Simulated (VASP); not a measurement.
# LaN (F-43m) in VASP: a series of runs

The runs below take LaN through single point, with RPBE, r2SCAN, PBE.

All numbers are computed with VASP 6.6.1; they aren't measurements. Logs are shortened: lines on timing, memory, paths and dates and some standing lists are left out, and cuts for length are marked.

### Step 1. The cell of the first run

Symmetry: F-43m, No. 216, cubic system. The conventional cell has a = 5.605 Å, b = 5.605 Å, c = 5.605 Å, α = 90.00°, β = 90.00°, γ = 90.00°. La (site symmetry -43m) has 4 N at 2.43 Å within 3.2 Å. N (site symmetry -43m) has 4 La at 2.43 Å within 3.2 Å.

### Step 2. Single point, RPBE

INCAR reads:

```
SYSTEM = LaN
ALGO     = Normal         ! electronic algorithm
EDIFF    = 1E-6           ! SCF threshold, eV
ENCUT    = 600            ! plane-wave cutoff, eV
GGA      = RP             ! functional
GGA_COMPAT= .FALSE.      
ISIF     = 2              ! what is computed and relaxed
ISMEAR   = 0              ! smearing method
LASPH    = .TRUE.         ! aspherical terms in the spheres
LCHARG   = .FALSE.        ! write CHGCAR
LMAXMIX  = 6              ! l up to which the mixer works
LREAL    = .FALSE.        ! projectors in reciprocal space
LWAVE    = .FALSE.        ! write WAVECAR
NBANDS   = 15             ! bands
NELM     = 200            ! most SCF steps
PREC     = Accurate       ! precision mode
SIGMA    = 0.05           ! smearing width, eV
```

KPOINTS reads:

```
k-points
0
G
  8 8 8
  0 0 0
```

POSCAR reads:

```
LaN
1.0
    0.0000000000      2.8023706876      2.8023706876
    2.8023706876      0.0000000000      2.8023706876
    2.8023706876      2.8023706876      0.0000000000
La N
1 1
Direct
    0.0000000000      0.0000000000      0.0000000000
    0.2500000000      0.2500000000      0.2500000000
```

Potentials or basis: VASP PAW PBE potentials, release 64 (La, N).

Started as:

```console
$ cat potpaw_PBE.64/La/POTCAR potpaw_PBE.64/N/POTCAR > POTCAR
$ mpirun -np 1 vasp_std > vasp.out
```

OUTCAR:

```text
SYSTEM = LaN
   EDIFF = 1E-6
   ENCUT = 600
   GGA = RP
   ISIF = 2
   ISMEAR = 0
   LASPH = .TRUE.
   LREAL = .FALSE.
   NELM = 200
   PREC = Accurate

 ion  position               nearest neighbor table
   1  0.000  0.000  0.000-   2 2.43   2 2.43   2 2.43   2 2.43
   2  0.250  0.250  0.250-   1 2.43   1 2.43   1 2.43   1 2.43

  LATTYP: Found a face centered cubic cell.
 ALAT       =     5.6047413752

  Lattice vectors:

 A1 = (   0.0000000000,   2.8023706876,   2.8023706876)
 A2 = (   2.8023706876,   0.0000000000,   2.8023706876)
 A3 = (   2.8023706876,   2.8023706876,   0.0000000000)

Analysis of symmetry for initial positions (statically):
=====================================================================
 Subroutine PRICEL returns:
 Original cell was already a primitive cell.

 Routine SETGRP: Setting up the symmetry group for a
 face centered cubic supercell.

 Subroutine GETGRP returns: Found 24 space group operations
 (whereof 24 operations were pure point group operations)
 out of a pool of 48 trial point group operations.

The static configuration has the point symmetry T_d .

Analysis of symmetry for dynamics (positions and initial velocities):
=====================================================================
 Subroutine PRICEL returns:
 Original cell was already a primitive cell.

 Routine SETGRP: Setting up the symmetry group for a
 face centered cubic supercell.

 Subroutine GETGRP returns: Found 24 space group operations
 (whereof 24 operations were pure point group operations)
 out of a pool of 48 trial point group operations.

The dynamic configuration has the point symmetry T_d .

 Subroutine INISYM returns: Found 24 space group operations
 (whereof 24 operations are pure point group operations),
 and found     1 'primitive' translations

----------------------------------------------------------------------------------------

                                     Primitive cell

  volume of cell :      44.0156

  direct lattice vectors                    reciprocal lattice vectors
     0.000000000  2.802370688  2.802370688    -0.178420365  0.178420365  0.178420365
     2.802370688  0.000000000  2.802370688     0.178420365 -0.178420365  0.178420365
     2.802370688  2.802370688  0.000000000     0.178420365  0.178420365 -0.178420365

  length of vectors
     3.963150633  3.963150633  3.963150633     0.309033137  0.309033137  0.309033137

  position of ions in fractional coordinates (direct lattice)
     0.000000000  0.000000000  0.000000000
     0.250000000  0.250000000  0.250000000

  ion indices of the primitive-cell ions
   primitive index   ion index
                 1           1
                 2           2

----------------------------------------------------------------------------------------

 KPOINTS: k-points

Automatic generation of k-mesh.
 Grid dimensions read from file:
 generate k-points for:    8    8    8

 Generating k-lattice:

  Cartesian coordinates                     Fractional coordinates (reciprocal lattice)
    -0.022302546  0.022302546  0.022302546     0.125000000  0.000000000  0.000000000
     0.022302546 -0.022302546  0.022302546     0.000000000  0.125000000  0.000000000
     0.022302546  0.022302546 -0.022302546     0.000000000  0.000000000  0.125000000

  Length of vectors
     0.038629142  0.038629142  0.038629142

  Shift w.r.t. Gamma in fractional coordinates (k-lattice)
     0.000000000  0.000000000  0.000000000

 Subroutine IBZKPT returns following result:
 ===========================================

 Found     29 irreducible k-points:

 Following reciprocal coordinates:
            Coordinates               Weight
  0.000000  0.000000  0.000000      1.000000
  0.125000  0.000000  0.000000      8.000000
  0.250000  0.000000  0.000000      8.000000
  0.375000  0.000000  0.000000      8.000000
  0.500000  0.000000  0.000000      4.000000
  0.125000  0.125000  0.000000      6.000000
[... 16 lines left out ...]
  0.500000  0.250000  0.125000     48.000000
 -0.375000  0.250000  0.125000     24.000000
[... 44 lines left out ...]
 cond. band min:       7.5477252536   @ k =   0.0000   0.0000   0.0000
 fundamental gap:      1.3390965800
 Fermi energy:         6.5324142668

 k-point     1 :       0.0000    0.0000    0.0000
  band No.  band energies     occupation
      1     -24.7076      2.00000
      2      -8.0892      2.00000
      3      -8.0892      2.00000
      4      -8.0892      2.00000
      5      -5.4416      2.00000
      6       4.2740      2.00000
      7       4.2740      2.00000
      8       4.2740      2.00000
      9       7.5477      0.00000
     10      10.0364      0.00000
     11      10.0364      0.00000
     12      10.0364      0.00000
     13      10.6038      0.00000
     14      10.6038      0.00000
     15      10.6038      0.00000

 k-point     2 :       0.1250    0.0000    0.0000
  band No.  band energies     occupation
      1     -24.6876      2.00000
      2      -8.4504      2.00000
      3      -8.1147      2.00000
      4      -8.1147      2.00000
      5      -5.1466      2.00000
      6       4.2609      2.00000
      7       4.3756      2.00000
      8       4.3756      2.00000
      9       8.0103      0.00000
     10       9.9849      0.00000
     11       9.9849      0.00000
     12       9.9979      0.00000
     13      10.5410      0.00000
     14      10.5410      0.00000
     15      10.6061      0.00000

 k-point     3 :       0.2500    0.0000    0.0000
  band No.  band energies     occupation
      1     -24.6387      2.00000
      2      -9.1122      2.00000
      3      -8.1752      2.00000
      4      -8.1752      2.00000
      5      -4.6775      2.00000
      6       4.5242      2.00000
      7       4.6008      2.00000
      8       4.6008      2.00000
      9       8.7248      0.00000
     10       9.9013      0.00000
     11       9.9013      0.00000
     12       9.9813      0.00000
     13      10.4731      0.00000
     14      10.4731      0.00000
     15      10.6114      0.00000
[... 343 lines left out ...]
 k-point    23 :       0.5000    0.2500    0.1250
  band No.  band energies     occupation
      1     -24.5617      2.00000
      2      -9.6445      2.00000
      3      -8.5809      2.00000
      4      -8.3263      2.00000
      5      -4.0682      2.00000
      6       4.5638      2.00000
      7       5.1074      2.00000
      8       5.4924      2.00000
      9       8.9278      0.00000
     10       9.5810      0.00000
     11      10.0489      0.00000
     12      10.1742      0.00000
     13      10.3999      0.00000
     14      10.5109      0.00000
     15      10.6700      0.00000

 k-point    24 :      -0.3750    0.2500    0.1250
  band No.  band energies     occupation
      1     -24.5448      2.00000
      2      -9.7606      2.00000
      3      -8.6387      2.00000
      4      -8.3610      2.00000
      5      -3.9718      2.00000
      6       4.8019      2.00000
      7       5.0937      2.00000
      8       5.7196      2.00000
      9       8.7664      0.00000
     10       9.7126      0.00000
     11      10.0231      0.00000
     12      10.1331      0.00000
     13      10.4554      0.00000
     14      10.4713      0.00000
     15      10.6621      0.00000

 [... further k-points ...]
[... 5 lines left out ...]
  --------------------------------------------------------------------------------------
  -------------------------------------------------------------------------------------
  Total        0.5793852      0.5793852      0.5793852      0.0000000      0.0000000      0.0000000
  in kB       21.0897397     21.0897397     21.0897397      0.0000000      0.0000000      0.0000000
  external PRESSURE =      21.0897397 kB  Pullay stress =       0.0000000 kB

 VOLUME and BASIS-vectors are now :
 -----------------------------------------------------------------------------
  energy-cutoff  :      600.00
  volume of cell :       44.02
      direct lattice vectors                 reciprocal lattice vectors
     0.000000000  2.802370688  2.802370688    -0.178420365  0.178420365  0.178420365
     2.802370688  0.000000000  2.802370688     0.178420365 -0.178420365  0.178420365
     2.802370688  2.802370688  0.000000000     0.178420365  0.178420365 -0.178420365

 POSITION                                       TOTAL-FORCE (eV/Angst)
 -----------------------------------------------------------------------------------
      0.00000      0.00000      0.00000         0.000000     -0.000000     -0.000000
      1.40119      1.40119      1.40119        -0.000000      0.000000      0.000000
 -----------------------------------------------------------------------------------
    total drift:                               -0.000000     -0.000000     -0.000000

  FREE ENERGIE OF THE ION-ELECTRON SYSTEM (eV)
  ---------------------------------------------------
  free  energy   TOTEN  =       -15.0416091511 eV

  energy  without entropy=      -15.0416091511  energy(sigma->0) =      -15.04160915
```

Run time: 34 s. Hardware: 1 thread of Intel Xeon (Emerald Rapids), shared host; peak memory 0.2 GiB.

What came out:

```yaml
Free_energy: -15.0416 eV
Pressure: 2.1 GPa
Band_gap_on_the_k_mesh: 1.34 eV (least direct gap 2.37 eV)
```

Levels at points of the mesh, in eV from the valence-band top:
```tsv
k point	band 4	band 5	band 6	band 7	band 8	band 9	band 10	band 11	band 12	band 13
(0.00, 0.00, 0.00)	-14.30	-11.65	-1.93	-1.93	-1.93	1.34	3.83	3.83	3.83	4.40
(0.50, 0.00, 0.00)	-14.47	-10.52	-1.36	-1.36	-0.58	2.67	3.71	3.75	3.75	4.27
(0.50, 0.50, 0.00)	-14.73	-10.13	-2.48	0.00	0.00	2.37	3.36	3.93	4.13	4.13
```

Caveat: the PAW data sets were made with another functional, which shifts forces and pressure a little; spin-orbit coupling is left out, which moves the levels of the heavy elements. A k mesh can miss the band edges.

### Step 3. Single point, r2SCAN (22.01 Å³/atom)

POSCAR is that of step 2.

INCAR.step1 reads:

```
SYSTEM = LaN
PREC = Accurate
ENCUT = 660
ISMEAR = 0
SIGMA = 0.05
LREAL = .FALSE.
LASPH = .TRUE.
NELM = 200
NBANDS = 15
GGA = PE
ALGO = Normal
EDIFF = 1E-5
LWAVE = .TRUE.
LCHARG = .FALSE.
GGA_COMPAT = .FALSE.
LMAXMIX = 6
```

INCAR.step2 reads:

```
SYSTEM = LaN
PREC = Accurate
ENCUT = 660
EDIFF = 1E-6
ISMEAR = 0
SIGMA = 0.05
LREAL = .FALSE.
LASPH = .TRUE.
NELM = 200
ALGO = Normal
ISIF = 2
LWAVE = .FALSE.
LCHARG = .FALSE.
METAGGA = R2SCAN
LMIXTAU = .TRUE.
NBANDS = 15
ISTART = 1
GGA_COMPAT = .FALSE.
LMAXMIX = 6
```

KPOINTS reads:

```
regular mesh
0
G
  8 8 8
  0 0 0
```

Potentials or basis: VASP PAW PBE potentials, release 64 (La, N).

Started as:

```console
$ cat potpaw_PBE.64/La/POTCAR potpaw_PBE.64/N/POTCAR > POTCAR
$ cp INCAR.step1 INCAR
$ mpirun -np 1 vasp_std > vasp.out
$ cp INCAR.step2 INCAR
$ mpirun -np 1 vasp_std > vasp.out
```

Wall time 2.2 min (1 thread of Intel Xeon 8481C, shared host); peak memory 0.25 GiB.

Results (log left out):

* Free energy: -41.8564 eV
* Pressure: -0.2 GPa
* Band gap on the k mesh: 1.53 eV (least direct gap 2.51 eV)

Levels at points of the mesh, in eV from the valence-band top:
| k point | band 4 | band 5 | band 6 | band 7 | band 8 | band 9 | band 10 | band 11 | band 12 | band 13 |
| --- | --- | --- | --- | --- | --- | --- | --- | --- | --- | --- |
| (0.00, 0.00, 0.00) | -14.78 | -12.37 | -2.02 | -2.02 | -2.02 | 1.53 | 4.34 | 4.34 | 4.34 | 5.01 |
| (0.50, 0.00, 0.00) | -14.96 | -11.12 | -1.41 | -1.41 | -0.60 | 2.91 | 4.21 | 4.25 | 4.25 | 4.86 |
| (0.50, 0.50, 0.00) | -15.24 | -10.70 | -2.54 | 0.00 | 0.00 | 2.51 | 3.77 | 4.51 | 4.71 | 4.71 |

Caveat: the PAW data sets were made with another functional, which shifts forces and pressure a little; spin-orbit coupling is left out, which moves the levels of the heavy elements. A k mesh can miss the band edges.

### Step 4. Single point, PBE

This run uses another cell than the first one, of 22.27 Å³/atom.

INCAR reads:

```
SYSTEM = LaN
ALGO     = Normal         ! electronic algorithm
EDIFF    = 1E-6           ! SCF threshold, eV
ENCUT    = 600            ! plane-wave cutoff, eV
GGA      = PE             ! functional
GGA_COMPAT= .False.      
ISIF     = 2              ! what is computed and relaxed
ISMEAR   = 0              ! smearing method
LASPH    = .True.         ! aspherical terms in the spheres
LCHARG   = .False.        ! write CHGCAR
LMAXMIX  = 6              ! l up to which the mixer works
LREAL    = .False.        ! projectors in reciprocal space
LWAVE    = .False.        ! write WAVECAR
NBANDS   = 15             ! bands
NELM     = 200            ! most SCF steps
PREC     = Accurate       ! precision mode
SIGMA    = 0.05           ! smearing width, eV
```

KPOINTS reads:

```
k-points
0
Gamma
  6 6 6
  0 0 0
```

POSCAR reads:

```
LaN
1.0
    0.0000000000      2.8134047678      2.8134047678
    2.8134047678      0.0000000000      2.8134047678
    2.8134047678      2.8134047678      0.0000000000
La N
1 1
Direct
    0.0000000000      0.0000000000      0.0000000000
    0.2500000000      0.2500000000      0.2500000000
```

Started as:

```console
$ cat potpaw_PBE.64/La/POTCAR potpaw_PBE.64/N/POTCAR > POTCAR
$ mpirun -np 1 vasp_std > vasp.out
```

Run time: 17 s. Hardware: 1 thread of Intel Xeon (Emerald Rapids), shared host; peak memory 0.19 GiB.

The run converged. Its results:

```
Free energy            : -15.7602 eV
Pressure               : -0.8 GPa
Band gap on the k mesh : 1.19 eV (least direct gap 2.24 eV)
```

Levels at points of the mesh, in eV from the valence-band top:
| k point | band 5 | band 6 | band 7 | band 8 | band 9 | band 10 | band 11 | band 12 |
| --- | --- | --- | --- | --- | --- | --- | --- | --- |
| (0.00, 0.00, 0.00) | -11.56 | -1.90 | -1.90 | -1.90 | 1.19 | 3.81 | 3.81 | 3.81 |
| (0.50, 0.00, 0.00) | -10.46 | -1.33 | -1.33 | -0.62 | 2.58 | 3.68 | 3.73 | 3.73 |
| (0.50, 0.50, 0.00) | -10.09 | -2.47 | 0.00 | 0.00 | 2.24 | 3.32 | 3.93 | 4.11 |

Caveat: spin-orbit coupling is left out, which moves the levels of the heavy elements. A k mesh can miss the band edges.

### Step 5. Single point, PBE (22.18 Å³/atom)

This run uses another cell than the first one, of 22.18 Å³/atom.

INCAR reads:

```
SYSTEM = LaN
ALGO = Normal
EDIFF = 1E-6
ENCUT = 600
GGA = PE
GGA_COMPAT = .False.
ISIF = 2
ISMEAR = 0
LASPH = .True.
LCHARG = .False.
LMAXMIX = 6
LREAL = .False.
LWAVE = .False.
NBANDS = 15
NELM = 200
PREC = Accurate
SIGMA = 0.05
```

KPOINTS is that of step 4.

POSCAR reads:

```
LaN
1.0
    0.0000000000      2.8094535759      2.8094535759
    2.8094535759      0.0000000000      2.8094535759
    2.8094535759      2.8094535759      0.0000000000
La N
1 1
Direct
    0.0000000000      0.0000000000      0.0000000000
    0.2500000000      0.2500000000      0.2500000000
```

Started as:

```console
$ cat potpaw_PBE.64/La/POTCAR potpaw_PBE.64/N/POTCAR > POTCAR
$ mpirun -np 1 vasp_std > vasp.out
```

It took 12 s on 1 thread of Intel Xeon 8481C, shared host; peak memory 0.19 GiB.

The run converged. Its results:

* Free energy: -15.7609 eV
* Pressure: -0.5 GPa
* Band gap on the k mesh: 1.19 eV (least direct gap 2.24 eV)

Levels at points of the mesh, in eV from the valence-band top:
| k point | band 4 | band 5 | band 6 | band 7 | band 8 | band 9 | band 10 | band 11 | band 12 | band 13 |
| --- | --- | --- | --- | --- | --- | --- | --- | --- | --- | --- |
| (0.00, 0.00, 0.00) | -14.28 | -11.57 | -1.91 | -1.91 | -1.91 | 1.19 | 3.82 | 3.82 | 3.82 | 4.40 |
| (0.50, 0.00, 0.00) | -14.44 | -10.46 | -1.34 | -1.34 | -0.61 | 2.58 | 3.69 | 3.74 | 3.74 | 4.27 |
| (0.50, 0.50, 0.00) | -14.70 | -10.08 | -2.48 | 0.00 | 0.00 | 2.24 | 3.33 | 3.94 | 4.13 | 4.13 |

Caveat: spin-orbit coupling is left out, which moves the levels of the heavy elements. A k mesh can miss the band edges.

### Step 6. Single point, r2SCAN

POSCAR reads:

```
LaN
1.0
    0.0000000000      2.8023706876      2.8023706876
    2.8023706876      0.0000000000      2.8023706876
    2.8023706876      2.8023706876      0.0000000000
La N
1 1
Direct
    0.0000000000      0.0000000000      0.0000000000
    0.2500000000      0.2500000000      0.2500000000
```

INCAR.step1 reads:

```
PREC = Accurate ; ENCUT = 660
ISMEAR = 0 ; SIGMA = 0.05
LREAL = F ; LASPH = T
NELM = 200 ; NBANDS = 15
GGA = PE ; ALGO = Normal
EDIFF = 1E-5 ; LWAVE = T
LCHARG = F ; GGA_COMPAT = F
LMAXMIX = 6
```

INCAR.step2 reads:

```
PREC = Accurate ; ENCUT = 660
EDIFF = 1E-6 ; ISMEAR = 0
SIGMA = 0.05 ; LREAL = F
LASPH = T ; NELM = 200
ALGO = Normal ; ISIF = 2
LWAVE = F ; LCHARG = F
METAGGA = R2SCAN ; LMIXTAU = T
NBANDS = 15 ; ISTART = 1
GGA_COMPAT = F ; LMAXMIX = 6
```

KPOINTS reads:

```
Automatic mesh
0
Gamma
  8 8 8
```

Potentials or basis: VASP PAW PBE potentials, release 64 (La, N).

Started as:

```console
$ cat potpaw_PBE.64/La/POTCAR potpaw_PBE.64/N/POTCAR > POTCAR
$ cp INCAR.step1 INCAR
$ mpirun -np 1 vasp_std > vasp.out
$ cp INCAR.step2 INCAR
$ mpirun -np 1 vasp_std > vasp.out
```

It took 2.3 min on 1 thread of Intel Xeon 8481C, shared host; peak memory 0.25 GiB.

It converged, with:

| Item | Value |
| --- | --- |
| Free energy | -41.8564 eV |
| Pressure | -0.2 GPa |
| Band gap on the k mesh | 1.53 eV (least direct gap 2.51 eV) |

Levels at points of the mesh, in eV from the valence-band top:
```csv
k point,band 5,band 6,band 7,band 8,band 9,band 10,band 11,band 12
"(0.00, 0.00, 0.00)",-12.37,-2.02,-2.02,-2.02,1.53,4.34,4.34,4.34
"(0.50, 0.00, 0.00)",-11.12,-1.41,-1.41,-0.60,2.91,4.21,4.25,4.25
"(0.50, 0.50, 0.00)",-10.70,-2.54,0.00,0.00,2.51,3.77,4.51,4.71
```

Caveat: the PAW data sets were made with another functional, which shifts forces and pressure a little; spin-orbit coupling is left out, which moves the levels of the heavy elements.

### Step 7. The runs side by side

| level | cell | k mesh | cutoff (eV) | gap on the mesh (eV) | pressure (GPa) |
| --- | --- | --- | --- | --- | --- |
| RPBE | a = 3.963 Å, angles 60.0°, 2 atoms | 8 × 8 × 8 | 600 | 1.34 | 2.1 |
| r2SCAN | a = 3.963 Å, angles 60.0°, 2 atoms | 8 × 8 × 8 | 660 | 1.53 | -0.2 |
| PBE | a = 3.979 Å, angles 60.0°, 2 atoms | 6 × 6 × 6 | 600 | 1.19 | -0.8 |
| PBE | a = 3.973 Å, angles 60.0°, 2 atoms | 6 × 6 × 6 | 600 | 1.19 | -0.5 |

Alike in all rows: task single point; potentials or basis VASP PAW PBE potentials, release 64 (La, N); no spin polarisation; smearing gaussian 0.05 eV.

Caveats: spin-orbit coupling is left out, which moves the levels of the heavy elements; the PAW data sets were made with another functional, which shifts forces and pressure a little (at least some runs).

Absolute energies hang on the potentials; compare differences alone.
